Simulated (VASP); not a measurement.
Method: vdW-DF-cx, VASP's PBE PAW potentials (set 64) (plane waves; VASP).

A VASP calculation is set up with these files.

### INCAR
```
AGGAC = 0.0
ALGO = Normal
EDIFF = 1E-7
ENCUT = 520
GGA = CX
ISIF = 2
ISMEAR = 0
LASPH = .TRUE.
LCHARG = .FALSE.
LREAL = .FALSE.
LUSE_VDW = .TRUE.
LWAVE = .FALSE.
NELM = 100
PREC = Accurate
SIGMA = 0.05
SYSTEM = NaCl
```

### POSCAR
```
NaCl
1
    0.0000000000     2.8228475468     2.8228475468
    2.8228475468     0.0000000000     2.8228475468
    2.8228475468     2.8228475468     0.0000000000
Na Cl
1 1
Direct
  0.0000000000   0.0000000000   0.0000000000
  0.5000000000   0.5000000000   0.5000000000
```

File KPOINTS:
```
Automatic
0
Gamma
  8 8 8
0 0 0
```

POTCAR, in this order: Na_pv Cl (PBE.64 set). Program: vasp_std.

The run wrote:

OUTCAR:
```
 ion  position               nearest neighbor table
   1  0.000  0.000  0.000-
   2  0.500  0.500  0.500-
  LATTYP: Found a face centered cubic cell.
 ALAT       =     5.6456950936
 Subroutine PRICEL returns:
 Original cell was already a primitive cell.
 Subroutine GETGRP returns: Found 48 space group operations
The static configuration has the point symmetry O_h .
The dynamic configuration has the point symmetry O_h .
 Subroutine INISYM returns: Found 48 space group operations
 Subroutine IBZKPT returns following result:
 Found     29 irreducible k-points:

 Following reciprocal coordinates:
            Coordinates               Weight
  0.000000  0.000000  0.000000      1.000000
  0.125000  0.000000  0.000000      8.000000
  0.250000  0.000000  0.000000      8.000000
  0.375000  0.000000  0.000000      8.000000
  0.500000  0.000000  0.000000      4.000000
  0.125000  0.125000  0.000000      6.000000
  0.250000  0.125000  0.000000     24.000000
  0.375000  0.125000  0.000000     24.000000
  0.500000  0.125000  0.000000     24.000000
 -0.375000  0.125000  0.000000     24.000000
 -0.250000  0.125000  0.000000     24.000000
 -0.125000  0.125000  0.000000     12.000000
  0.250000  0.250000  0.000000      6.000000
  0.375000  0.250000  0.000000     24.000000
  0.500000  0.250000  0.000000     24.000000
 -0.375000  0.250000  0.000000     24.000000
 -0.250000  0.250000  0.000000     12.000000
  0.375000  0.375000  0.000000      6.000000
  0.500000  0.375000  0.000000     24.000000
 -0.375000  0.375000  0.000000     12.000000
  0.500000  0.500000  0.000000      3.000000
  0.375000  0.250000  0.125000     24.000000
  0.500000  0.250000  0.125000     48.000000
 -0.375000  0.250000  0.125000     24.000000
  0.500000  0.375000  0.125000     24.000000
 -0.375000  0.375000  0.125000     48.000000
 -0.250000  0.375000  0.125000     24.000000
 -0.375000  0.500000  0.125000     12.000000
 -0.250000  0.500000  0.250000      6.000000
   k-points           NKPTS =     29   k-points in BZ     NKDIM =     29   number of bands    NBANDS=     11
   number of dos      NEDOS =    301   number of ions     NIONS =      2
   total plane-waves  NPLWV =  27000
   dimension x,y,z NGX =    30 NGY =   30 NGZ =   30
   dimension x,y,z NGXF=    60 NGYF=   60 NGZF=   60
   ions per type =               1   1
   PREC   = accura    normal or accurate (medium, high low for compatibility)
   ISTART =      0    job   : 0-new  1-cont  2-samecut
   ICHARG =      2    charge: 1-file 2-atom 10-const
   ISPIN  =      1    spin polarized calculation?
   LNONCOLLINEAR =      F non collinear calculations
   LSORBIT =      F    spin-orbit coupling
   INIWAV =      1    electr: 0-lowe 1-rand  2-diag
   ENCUT  =  520.0 eV  38.22 Ry    6.18 a.u.   7.42  7.42  7.42*2*pi/ulx,y,z
   NELM   =    100;   NELMIN=  2; NELMDL= -5     # of ELM steps
   EDIFF  = 0.1E-06   stopping-criterion for ELM
   LREAL  =      F    real-space projection
   NLSPLINE    = F    spline interpolate recip. space projectors
   LMAXMIX     =    2 max onsite mixed and CHGCAR
   VOSKOWN=      0    Vosko Wilk Nusair interpolation
   EDIFFG = 0.1E-05   stopping-criterion for IOM
   NSW    =      0    number of steps for IOM
   NBLOCK =      1;   KBLOCK =      1    inner block; outer block
   IBRION =     -1    ionic relax: 0-MD 1-quasi-New 2-CG
   NFREE  =      0    steps in history (QN), initial steepest desc. (CG)
   ISIF   =      2    stress and relaxation
   ISYM   =      2    0-nonsym 1-usesym 2-fastsym
   TEIN   =    0.0    initial temperature
   TEBEG  =    0.0;   TEEND  =   0.0 temperature during run
   SMASS  =  -3.00    Nose mass-parameter (am)
...
```

### OSZICAR
```
       N       E                     dE             d eps       ncg     rms          rms(c)
DAV:   1     0.101306438968E+03    0.10131E+03   -0.73390E+03   641   0.125E+03
DAV:   2     0.533838659067E+01   -0.95968E+02   -0.90786E+02   723   0.291E+02
DAV:   3    -0.294707059059E+01   -0.82855E+01   -0.82365E+01   767   0.843E+01
DAV:   4    -0.312836486958E+01   -0.18129E+00   -0.18111E+00   738   0.137E+01
DAV:   5    -0.313248333715E+01   -0.41185E-02   -0.41176E-02   829   0.197E+00    0.204E+00
DAV:   6    -0.297186804041E+01    0.16062E+00   -0.34403E-01   740   0.403E+00    0.151E+00
DAV:   7    -0.296767756971E+01    0.41905E-02   -0.84487E-02   789   0.211E+00    0.989E-01
DAV:   8    -0.297514954211E+01   -0.74720E-02   -0.12563E-02   650   0.127E+00    0.220E-01
DAV:   9    -0.297511619346E+01    0.33349E-04   -0.21748E-04   798   0.151E-01    0.126E-01
DAV:  10    -0.297531476488E+01   -0.19857E-03   -0.43405E-04   659   0.206E-01    0.531E-02
DAV:  11    -0.297530626241E+01    0.85025E-05   -0.24427E-05   752   0.578E-02    0.944E-03
DAV:  12    -0.297530752499E+01   -0.12626E-05   -0.27748E-06   668   0.194E-02    0.129E-03
DAV:  13    -0.297530810696E+01   -0.58197E-06   -0.75001E-07   680   0.628E-03    0.311E-03
DAV:  14    -0.297530798107E+01    0.12588E-06   -0.70466E-08   577   0.193E-03    0.340E-04
DAV:  15    -0.297530797811E+01    0.29670E-08   -0.35503E-09   364   0.673E-04
   1 F= -.29753080E+01 E0= -.29753080E+01  d E =-.131106E-20
```

File OUTCAR:
```
------------------------ aborting loop because EDIFF is reached ----------------------------------------
  FORCE on cell =-STRESS in cart. coord.  units (eV):
  Direction    XX          YY          ZZ          XY          YZ          ZX
  --------------------------------------------------------------------------------------
  Total        0.0217715      0.0217715      0.0217715     -0.0000000     -0.0000000      0.0000000
  in kB        0.7753663      0.7753663      0.7753663     -0.0000000     -0.0000000      0.0000000
  external PRESSURE =       0.7753663 kB  Pullay stress =       0.0000000 kB
  volume of cell :       44.99
      direct lattice vectors                 reciprocal lattice vectors
     0.000000000  2.822847547  2.822847547    -0.177126108  0.177126108  0.177126108
     2.822847547  0.000000000  2.822847547     0.177126108 -0.177126108  0.177126108
     2.822847547  2.822847547  0.000000000     0.177126108  0.177126108 -0.177126108
  FREE ENERGIE OF THE ION-ELECTRON SYSTEM (eV)
  ---------------------------------------------------
  free  energy   TOTEN  =        -2.9753079781 eV

  energy  without entropy=       -2.9753079781  energy(sigma->0) =       -2.97530798
```
(Selected blocks of OUTCAR.)

The compound is NaCl in the rock salt structure. It was relaxed first.
